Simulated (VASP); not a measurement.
Method: PBE GGA with D3 dispersion (zero damping), VASP's PBE PAW potentials (set 64) (plane waves; VASP).

Input for VASP

KPOINTS:
```
Regular mesh
0
Gamma
 7 7 7
```

### POSCAR
```
Sb
1.0
  3.8674694103  -2.1390412668  -0.0200594142
  3.8674694103   2.1390412668  -0.0200594142
  2.7026378595   0.0000000000   3.4969939401
Sb
2
Cart
  2.4452689130   0.0000000000   0.8098612835
  7.9923077671   0.0000000000   2.6470138282
```

### INCAR
```
! general
SYSTEM  = Sb
PREC    = Accurate
ENCUT   = 520   ! plane-wave cut-off (eV)
LREAL   = F   ! projection in real space or not
LASPH   = T   ! aspherical one-centre terms

! electronic loop
EDIFF   = 1E-7   ! SCF stop (eV)
NELM    = 100   ! most electronic steps
ALGO    = Normal
LMAXMIX = 4   ! l cut-off of mixed one-centre charges

! smearing
ISMEAR  = 0
SIGMA   = 0.05

! functional
GGA     = PE   ! PBE
IVDW    = 11

! ions
IBRION  = 2
NSW     = 30
ISIF    = 4
EDIFFG  = -0.01   ! ionic stop

! output
LWAVE   = F
LCHARG  = F
```

POTCAR, in this order: Sb (PBE.64 set). Program: vasp_std.

Output

OUTCAR:
```
 ion  position               nearest neighbor table
   1  0.234  0.234  0.234-   2 2.88   2 2.88   2 2.88   2 3.29   2 3.29   2 3.29
   2  0.766  0.766  0.766-   1 2.88   1 2.88   1 2.88   1 3.29   1 3.29   1 3.29
  LATTYP: Found a trigonal (rhomboedric) cell.
 ALAT       =     4.4196402072
 COS(alpha) =     0.5315161680
 Subroutine PRICEL returns:
 Original cell was already a primitive cell.
 Subroutine GETGRP returns: Found 12 space group operations
The static configuration has the point symmetry D_3d.
The dynamic configuration has the point symmetry D_3d.
 Subroutine INISYM returns: Found 12 space group operations
 Subroutine IBZKPT returns following result:
 Found     44 irreducible k-points:

 Following reciprocal coordinates:
            Coordinates               Weight
  0.000000  0.000000  0.000000      1.000000
  0.142857  0.000000 -0.000000      6.000000
  0.285714  0.000000  0.000000      6.000000
  0.428571  0.000000  0.000000      6.000000
  0.142857  0.142857 -0.000000      6.000000
  0.285714  0.142857  0.000000     12.000000
  0.428571  0.142857 -0.000000     12.000000
 -0.428571  0.142857  0.000000     12.000000
 -0.285714  0.142857  0.000000     12.000000
 -0.142857  0.142857  0.000000      6.000000
  0.285714  0.285714  0.000000      6.000000
  0.428571  0.285714 -0.000000     12.000000
 -0.428571  0.285714  0.000000     12.000000
 -0.285714  0.285714  0.000000      6.000000
  0.428571  0.428571  0.000000      6.000000
 -0.428571  0.428571  0.000000      6.000000
  0.142857  0.142857  0.142857      2.000000
  0.285714  0.142857  0.142857      6.000000
  0.428571  0.142857  0.142857      6.000000
 -0.428571  0.142857  0.142857      6.000000
 -0.285714  0.142857  0.142857      6.000000
 -0.142857  0.142857  0.142857      6.000000
  0.285714  0.285714  0.142857      6.000000
...
```

**OSZICAR**
```
       N       E                     dE             d eps       ncg     rms          rms(c)
DAV:   1     0.371818447329E+02    0.37182E+02   -0.36594E+03   792   0.870E+02
DAV:   2    -0.661478529259E+01   -0.43797E+02   -0.42907E+02  1093   0.123E+02
DAV:   3    -0.820923144304E+01   -0.15944E+01   -0.15840E+01  1007   0.285E+01
DAV:   4    -0.822302819060E+01   -0.13797E-01   -0.13795E-01   951   0.294E+00
DAV:   5    -0.822313553967E+01   -0.10735E-03   -0.10735E-03   920   0.284E-01    0.318E+00
DAV:   6    -0.822085354774E+01    0.22820E-02   -0.25651E-03   902   0.430E-01    0.194E+00
DAV:   7    -0.821992603521E+01    0.92751E-03   -0.62947E-03   837   0.671E-01    0.741E-02
DAV:   8    -0.822002683184E+01   -0.10080E-03   -0.16428E-04   866   0.100E-01    0.209E-02
DAV:   9    -0.822005144322E+01   -0.24611E-04   -0.36076E-05   857   0.459E-02    0.610E-03
DAV:  10    -0.822005225424E+01   -0.81102E-06   -0.29521E-06   955   0.117E-02    0.113E-03
DAV:  11    -0.822005244885E+01   -0.19462E-06   -0.29154E-07   853   0.397E-03    0.807E-04
DAV:  12    -0.822005262867E+01   -0.17982E-06   -0.35563E-08   411   0.130E-03    0.233E-04
DAV:  13    -0.822005263879E+01   -0.10118E-07   -0.69555E-09   403   0.714E-04
   1 F= -.87659426E+01 E0= -.87659425E+01  d E =-.876594E+01
       N       E                     dE             d eps       ncg     rms          rms(c)
DAV:   1    -0.822738799836E+01   -0.73354E-02   -0.19145E-01   854   0.272E+00    0.104E-01
DAV:   2    -0.822784187045E+01   -0.45387E-03   -0.50901E-03   851   0.606E-01    0.448E-02
DAV:   3    -0.822782257755E+01    0.19293E-04   -0.77686E-05   944   0.755E-02    0.196E-02
DAV:   4    -0.822781925506E+01    0.33225E-05   -0.12327E-05   855   0.247E-02    0.587E-03
DAV:   5    -0.822781916245E+01    0.92611E-07   -0.74075E-07   861   0.645E-03
   2 F= -.87733826E+01 E0= -.87733822E+01  d E =-.743994E-02
       N       E                     dE             d eps       ncg     rms          rms(c)
DAV:   1    -0.823041395549E+01   -0.25947E-02   -0.30760E-01   853   0.343E+00    0.122E-01
DAV:   2    -0.823114908314E+01   -0.73513E-03   -0.81071E-03   852   0.767E-01    0.577E-02
DAV:   3    -0.823112364283E+01    0.25440E-04   -0.12407E-04   936   0.959E-02    0.239E-02
DAV:   4    -0.823112079876E+01    0.28441E-05   -0.16578E-05   857   0.297E-02    0.724E-03
DAV:   5    -0.823112071391E+01    0.84851E-07   -0.11869E-06   869   0.782E-03    0.124E-03
DAV:   6    -0.823112079861E+01   -0.84706E-07   -0.10004E-07   447   0.228E-03
   3 F= -.87763052E+01 E0= -.87763000E+01  d E =-.103626E-01
       N       E                     dE             d eps       ncg     rms          rms(c)
DAV:   1    -0.823110941842E+01    0.11295E-04   -0.97256E-04   855   0.192E-01    0.727E-03
DAV:   2    -0.823111224022E+01   -0.28218E-05   -0.25740E-05   867   0.431E-02    0.324E-03
DAV:   3    -0.823111250285E+01   -0.26263E-06   -0.35243E-07   902   0.519E-03    0.139E-03
DAV:   4    -0.823111269488E+01   -0.19203E-06   -0.50522E-08   419   0.171E-03    0.289E-04
DAV:   5    -0.823111269512E+01   -0.23266E-09   -0.69448E-09   399   0.761E-04
   4 F= -.87763174E+01 E0= -.87763130E+01  d E =-.103748E-01
       N       E                     dE             d eps       ncg     rms          rms(c)
DAV:   1    -0.823121140047E+01   -0.98706E-04   -0.51055E-03   818   0.418E-01    0.300E-02
DAV:   2    -0.823120428389E+01    0.71166E-05   -0.12093E-04   827   0.880E-02    0.175E-02
DAV:   3    -0.823119948894E+01    0.47949E-05   -0.31051E-05   996   0.343E-02    0.332E-03
DAV:   4    -0.823119971512E+01   -0.22618E-06   -0.27199E-06   823   0.129E-02    0.197E-03
DAV:   5    -0.823119974372E+01   -0.28600E-07   -0.23099E-07   645   0.356E-03
   5 F= -.87764904E+01 E0= -.87764839E+01  d E =-.172958E-03
       N       E                     dE             d eps       ncg     rms          rms(c)
DAV:   1    -0.823118530288E+01    0.14412E-04   -0.26019E-03   818   0.298E-01    0.213E-02
DAV:   2    -0.823118179905E+01    0.35038E-05   -0.61396E-05   825   0.627E-02    0.125E-02
DAV:   3    -0.823117940808E+01    0.23910E-05   -0.15715E-05  1014   0.244E-02    0.237E-03
DAV:   4    -0.823117953051E+01   -0.12242E-06   -0.13763E-06   821   0.914E-03    0.141E-03
DAV:   5    -0.823117954616E+01   -0.15655E-07   -0.11595E-07   454   0.256E-03
   6 F= -.87765271E+01 E0= -.87765187E+01  d E =-.209661E-03
```

**OUTCAR**
```
------------------------ aborting loop because EDIFF is reached ----------------------------------------
 Edisp (eV)   -0.54535
  FORCE on cell =-STRESS in cart. coord.  units (eV):
  Direction    XX          YY          ZZ          XY          YZ          ZX
  --------------------------------------------------------------------------------------
  Total       1.12909     1.12923     1.12921     0.00000     0.00000    -0.00005
  in kB      31.14091    31.14465    31.14425     0.00000     0.00000    -0.00125
  external pressure =       31.14 kB  Pullay stress =        0.00 kB
  volume of cell :       58.09
      direct lattice vectors                 reciprocal lattice vectors
     3.829266581 -2.151595132 -0.040347285     0.129536160 -0.232385727 -0.098433203
     3.829266581  2.151595132 -0.040347285     0.129536160  0.232385727 -0.098433203
     2.657598620  0.000000000  3.497347527     0.002988798 -0.000000000  0.283659821
 POSITION                                       TOTAL-FORCE (eV/Angst)
 -----------------------------------------------------------------------------------
      2.44681      0.00000      0.81037        -0.000182     -0.000000     -0.000060
      7.86932      0.00000      2.60628         0.000182      0.000000      0.000060
 -----------------------------------------------------------------------------------
    total drift:                               -0.000000     -0.000000      0.000000
  FREE ENERGIE OF THE ION-ELECTRON SYSTEM (eV)
  ---------------------------------------------------
  free  energy   TOTEN  =        -8.7765270827 eV

  energy  without entropy=       -8.7765102278  energy(sigma->0) =       -8.77651866

 reached required accuracy - stopping structural energy minimisation
```
(Selected blocks of OUTCAR.)

### CONTCAR
```
Sb
   1.00000000000000
     3.8292665814158848   -2.1515951321188895   -0.0403472854902287
     3.8292665814158848    2.1515951321188895   -0.0403472854902287
     2.6575986196373682    0.0000000000000000    3.4973475274118182
  Sb
     2
Direct
     0.2371829139049456    0.2371829139049456    0.2371829139337572
     0.7628170860950545    0.7628170860950545    0.7628170860662428
```

### OUTCAR
```
 val. band max:        7.5306851159   @ k =   0.2857   0.1429   0.1429

 cond. band min:       7.7273371578   @ k =   0.4286   0.4286   0.4286


 Fermi energy:         7.6313233612

 k-point     1 :       0.0000    0.0000    0.0000
  band No.  band energies     occupation
      1      -5.1857      2.00000
      2       3.1901      2.00000
      3       5.7632      2.00000
      4       5.8391      2.00000
      5       5.8391      2.00000
      6      10.2041      0.00000
      7      10.6457      0.00000
      8      10.6457      0.00000
      9      12.5840      0.00000

 k-point     2 :       0.1429    0.0000   -0.0000
  band No.  band energies     occupation
      1      -4.9546      2.00000
      2       2.1148      2.00000
      3       5.7948      2.00000
      4       5.8311      2.00000
      5       6.3899      2.00000
      6       9.8003      0.00000
      7       9.9756      0.00000
      8      10.0503      0.00000
      9      12.2081      0.00000

 k-point     3 :       0.2857    0.0000    0.0000
  band No.  band energies     occupation
      1      -4.2686      2.00000
      2       0.2478      2.00000
      3       5.8666      2.00000
      4       5.9127      2.00000
      5       6.9333      2.00000
      6       8.7134      0.00000
      7       8.8107      0.00000
      8       8.9730      0.00000
      9      13.0260      0.00000

 k-point     4 :       0.4286    0.0000    0.0000
  band No.  band energies     occupation
      1      -3.1687      2.00000
      2      -1.5420      2.00000
      3       5.9761      2.00000
      4       6.1513      2.00000
      5       7.2700      2.00000
      6       7.7864      0.00001
      7       8.0112      0.00000
      8       8.1499      0.00000
      9      14.9060      0.00000

 k-point     5 :       0.1429    0.1429   -0.0000
  band No.  band energies     occupation
      1      -4.8864      2.00000
      2       2.0755      2.00000
      3       5.2196      2.00000
...
```

Unless said otherwise, spin-orbit coupling is left out, though it shifts the bands of the heavy elements here.

The compound is Sb in the a7 structure. Antimony is a semimetal: the gap between the band edges listed above comes from the 7×7×7 mesh, which misses the zone-boundary points L and T near which its electron and hole pockets lie. This cell is one point of a volume scan, at 0.94 of the reference volume. Symmetry was kept, so distortions that lower it aren't found.
